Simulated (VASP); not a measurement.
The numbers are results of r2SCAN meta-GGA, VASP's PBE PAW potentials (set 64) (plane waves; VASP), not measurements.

Input for VASP

File KPOINTS:
```
Regular mesh
0
gamma
 7 7 7
0 0 0
```

### POSCAR
```
CeO2
1
    0.0000000000     2.7443136056     2.7443136056
    2.7443136056     0.0000000000     2.7443136056
    2.7443136056     2.7443136056     0.0000000000
Ce O
1 2
Direct
  0.0000000000   0.0000000000   0.0000000000
  0.2500000000   0.2500000000   0.2500000000
  0.7500000000   0.7500000000   0.7500000000
```

**INCAR**
```
SYSTEM = CeO2
PREC = Accurate; ENCUT = 520; LREAL = .FALSE.
LASPH = .TRUE.
EDIFF = 1E-7; NELM = 100; ALGO = Normal
LMAXMIX = 6; LMIXTAU = .TRUE.
ISMEAR = 0; SIGMA = 0.05
METAGGA = R2SCAN
ISIF = 2
LWAVE = .FALSE.; LCHARG = .FALSE.
```

POTCAR, in this order: Ce O (PBE.64 set). Program: vasp_std.

The run wrote:

OUTCAR:
```
 ion  position               nearest neighbor table
   1  0.000  0.000  0.000-   3 2.38   3 2.38   3 2.38   2 2.38   2 2.38   2 2.38   3 2.38   2 2.38
  LATTYP: Found a face centered cubic cell.
 ALAT       =     5.4886272112
 Subroutine PRICEL returns:
 Original cell was already a primitive cell.
 Subroutine GETGRP returns: Found 48 space group operations
The static configuration has the point symmetry O_h .
The dynamic configuration has the point symmetry O_h .
 Subroutine INISYM returns: Found 48 space group operations
 Subroutine IBZKPT returns following result:
 Found     20 irreducible k-points:

 Following reciprocal coordinates:
            Coordinates               Weight
  0.000000  0.000000  0.000000      1.000000
  0.142857  0.000000  0.000000      8.000000
  0.285714  0.000000  0.000000      8.000000
  0.428571  0.000000  0.000000      8.000000
  0.142857  0.142857  0.000000      6.000000
  0.285714  0.142857  0.000000     24.000000
  0.428571  0.142857  0.000000     24.000000
 -0.428571  0.142857  0.000000     24.000000
 -0.285714  0.142857  0.000000     24.000000
 -0.142857  0.142857  0.000000     12.000000
  0.285714  0.285714  0.000000      6.000000
  0.428571  0.285714  0.000000     24.000000
 -0.428571  0.285714  0.000000     24.000000
 -0.285714  0.285714  0.000000     12.000000
  0.428571  0.428571  0.000000      6.000000
 -0.428571  0.428571  0.000000     12.000000
  0.428571  0.285714  0.142857     24.000000
 -0.428571  0.285714  0.142857     48.000000
 -0.428571  0.428571  0.142857     24.000000
 -0.285714  0.428571  0.142857     24.000000
   k-points           NKPTS =     20   k-points in BZ     NKDIM =     20   number of bands    NBANDS=     16
   number of dos      NEDOS =    301   number of ions     NIONS =      3
   total plane-waves  NPLWV =  27000
   dimension x,y,z NGX =    30 NGY =   30 NGZ =   30
   dimension x,y,z NGXF=    60 NGYF=   60 NGZF=   60
   ions per type =               1   2
   PREC   = accura    normal or accurate (medium, high low for compatibility)
   ISTART =      0    job   : 0-new  1-cont  2-samecut
   ICHARG =      2    charge: 1-file 2-atom 10-const
   ISPIN  =      1    spin polarized calculation?
   LNONCOLLINEAR =      F non collinear calculations
   LSORBIT =      F    spin-orbit coupling
   INIWAV =      1    electr: 0-lowe 1-rand  2-diag
   ENCUT  =  520.0 eV  38.22 Ry    6.18 a.u.   7.22  7.22  7.22*2*pi/ulx,y,z
   NELM   =    100;   NELMIN=  2; NELMDL= -5     # of ELM steps
   EDIFF  = 0.1E-06   stopping-criterion for ELM
   LREAL  =      F    real-space projection
   NLSPLINE    = F    spline interpolate recip. space projectors
   LMAXMIX     =    6 max onsite mixed and CHGCAR
   VOSKOWN=      0    Vosko Wilk Nusair interpolation
   EDIFFG = 0.1E-05   stopping-criterion for IOM
   NSW    =      0    number of steps for IOM
   NBLOCK =      1;   KBLOCK =      1    inner block; outer block
   IBRION =     -1    ionic relax: 0-MD 1-quasi-New 2-CG
   NFREE  =      0    steps in history (QN), initial steepest desc. (CG)
   ISIF   =      2    stress and relaxation
   ISYM   =      2    0-nonsym 1-usesym 2-fastsym
   TEIN   =    0.0    initial temperature
   TEBEG  =    0.0;   TEEND  =   0.0 temperature during run
   SMASS  =  -3.00    Nose mass-parameter (am)
   PSTRESS=    0.0 pullay stress
   NELECT =      24.0000    total number of electrons
   EFERMI =   0.00;   METHOD = LEGACY
   ISMEAR =     0;   SIGMA  =   0.05  broadening in eV -4-tet -1-fermi 0-gaus
   IALGO  =     38    algorithm
   LDIAG  =      T    sub-space diagonalisation (order eigenvalues)
   IMIX   =      4    mixing-type and parameters
     AMIX     =   0.40;   BMIX     =  1.00
     AMIX_MAG =   1.60;   BMIX_MAG =  1.00
     AMIN     =   0.10
...
```

### OSZICAR
```
       N       E                     dE             d eps       ncg     rms          rms(c)
DAV:   1     0.209311910892E+03    0.20931E+03   -0.12023E+04   640   0.198E+03
DAV:   2    -0.170375329476E+02   -0.22635E+03   -0.22123E+03   952   0.327E+02
DAV:   3    -0.659342597224E+02   -0.48897E+02   -0.43310E+02   840   0.156E+02
DAV:   4    -0.679743768337E+02   -0.20401E+01   -0.20399E+01   992   0.376E+01
DAV:   5    -0.680709943039E+02   -0.96617E-01   -0.96611E-01  1064   0.748E+00    0.290E+01
DAV:   6    -0.537529846876E+02    0.14318E+02   -0.46306E+01   960   0.493E+01    0.993E+00
DAV:   7    -0.543568142610E+02   -0.60383E+00   -0.28104E+01   936   0.564E+01    0.142E+01
DAV:   8    -0.541842514210E+02    0.17256E+00   -0.70208E+00   960   0.233E+01    0.259E+00
DAV:   9    -0.538247469559E+02    0.35950E+00   -0.21076E+00   960   0.148E+01    0.236E+00
DAV:  10    -0.539569781885E+02   -0.13223E+00   -0.68962E-01   904   0.883E+00    0.173E+00
DAV:  11    -0.540177720500E+02   -0.60794E-01   -0.37463E-02  1008   0.170E+00    0.148E+00
DAV:  12    -0.540008593390E+02    0.16913E-01   -0.69292E-02   984   0.271E+00    0.469E-01
DAV:  13    -0.540073655127E+02   -0.65062E-02   -0.51165E-03   896   0.827E-01    0.638E-01
DAV:  14    -0.540148039541E+02   -0.74384E-02   -0.23383E-02   920   0.154E+00    0.283E-02
DAV:  15    -0.540152597931E+02   -0.45584E-03   -0.10219E-03   920   0.286E-01    0.554E-02
DAV:  16    -0.540152474986E+02    0.12294E-04   -0.64461E-05  1016   0.773E-02    0.502E-02
DAV:  17    -0.540152285431E+02    0.18956E-04   -0.18547E-04   992   0.132E-01    0.613E-03
DAV:  18    -0.540152350043E+02   -0.64612E-05   -0.91138E-06   808   0.366E-02    0.739E-03
DAV:  19    -0.540152345237E+02    0.48057E-06   -0.15873E-06  1008   0.124E-02    0.100E-03
DAV:  20    -0.540152352399E+02   -0.71617E-06   -0.39914E-07   640   0.738E-03    0.146E-03
DAV:  21    -0.540152351767E+02    0.63122E-07   -0.13356E-07   464   0.425E-03
   1 F= -.54015235E+02 E0= -.54015235E+02  d E =-.375907E-12
```

**OUTCAR**
```
------------------------ aborting loop because EDIFF is reached ----------------------------------------
  FORCE on cell =-STRESS in cart. coord.  units (eV):
  Direction    XX          YY          ZZ          XY          YZ          ZX
  --------------------------------------------------------------------------------------
  Total       -1.3643999     -1.3643999     -1.3643999      0.0000000     -0.0000000      0.0000000
  in kB      -52.8836041    -52.8836041    -52.8836041      0.0000000     -0.0000000      0.0000000
  external PRESSURE =     -52.8836041 kB  Pullay stress =       0.0000000 kB
  volume of cell :       41.34
      direct lattice vectors                 reciprocal lattice vectors
     0.000000000  2.744313606  2.744313606    -0.182194921  0.182194921  0.182194921
     2.744313606  0.000000000  2.744313606     0.182194921 -0.182194921  0.182194921
     2.744313606  2.744313606  0.000000000     0.182194921  0.182194921 -0.182194921
 POSITION                                       TOTAL-FORCE (eV/Angst)
 -----------------------------------------------------------------------------------
      0.00000      0.00000      0.00000         0.000000      0.000000     -0.000000
      1.37216      1.37216      1.37216         0.000000      0.000000      0.000000
      4.11647      4.11647      4.11647        -0.000000     -0.000000     -0.000000
 -----------------------------------------------------------------------------------
    total drift:                                0.000000     -0.000000      0.000000
  FREE ENERGIE OF THE ION-ELECTRON SYSTEM (eV)
  ---------------------------------------------------
  free  energy   TOTEN  =       -54.0152351767 eV

  energy  without entropy=      -54.0152351767  energy(sigma->0) =      -54.01523518
```
(Selected blocks of OUTCAR.)

The compound is CeO2 in the fluorite structure. This cell is one point of a volume scan, at 1.03 of the reference volume. The run is not spin-polarised, so no magnetic state was tried.
